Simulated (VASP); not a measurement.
A run of VASP 6.6.1:

INCAR

```
SYSTEM = VSe
PREC = Accurate
ENCUT = 520
EDIFF = 1E-6
ISMEAR = 0
SIGMA = 0.05
LREAL = .FALSE.
LASPH = .TRUE.
NELM = 120
ALGO = Normal
ISIF = 2
LWAVE = .FALSE.
LCHARG = .FALSE.
ISPIN = 2
MAGMOM = 0 0
LORBIT = 11
LMAXMIX = 4
LDAU = .TRUE.
LDAUTYPE = 2
LDAUL = 2 -1
LDAUU = 7 0
LDAUJ = 0 0
LDAUPRINT = 1
GGA = CA
```

The input KPOINTS:

```
regular mesh
0
G
  5 5 5
  0 0 0
```

POSCAR

```
VSe
1.0
    0.0000000000      3.0265211600      3.0265211600
    3.0265211600      0.0000000000      3.0265211600
    3.0265211600      3.0265211600      0.0000000000
V Se
1 1
Direct
    0.0000000000      0.0000000000      0.0000000000
    0.2500000000      0.2500000000      0.2500000000
```

Potentials or basis: VASP PAW LDA potentials, release 64 (V_sv, Se).

Launch:

```console
$ cat potpaw_LDA.64/V_sv/POTCAR potpaw_LDA.64/Se/POTCAR > POTCAR
$ mpirun -np 1 vasp_std > vasp.out
```

Hardware: 1 thread of Intel(R) Xeon(R) Platinum 8375C CPU @ 2.90GHz (Ice Lake), on a shared host.

Question: How long does it take, and how much memory?

Answer: It took 38 s on 1 thread of Intel(R) Xeon(R) Platinum 8375C CPU @ 2.90GHz (Ice Lake), with other jobs on the host, peak memory 0.17 GiB. Counts: scf iterations 32, k points 10.
